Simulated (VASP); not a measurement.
Consider the following.

```yaml
crystal:
  lattice:
    - [3.88527, 0.00000, 0.00000]
    - [0.00000, 3.88527, 0.00000]
    - [0.00000, 0.00000, 3.88527]
  atoms:
    - { symbol: Tl, position: [0.00000, 0.00000, 0.00000] }
    - { symbol: Cl, position: [0.50000, 0.50000, 0.50000] }
```

All values below come from MS2 meta-GGA, VASP's PBE PAW potentials (set 64) (plane waves; VASP 6.6.1). Settings: 520 eV cut-off, 7×7×7 Γ-centred mesh, Gaussian smearing of 0.050 eV, potentials Tl_d Cl.

Question: Give the stress tensor in GPa (positive for a compressed cell).

Answer: 
```
-1.43   0.00   0.00
 0.00  -1.43   0.00
 0.00   0.00  -1.43
```
The pressure is its mean diagonal, -1.43 GPa.

The compound is TlCl in the CsCl type structure. This cell is one point of a volume scan, at 1.06 of the reference volume.
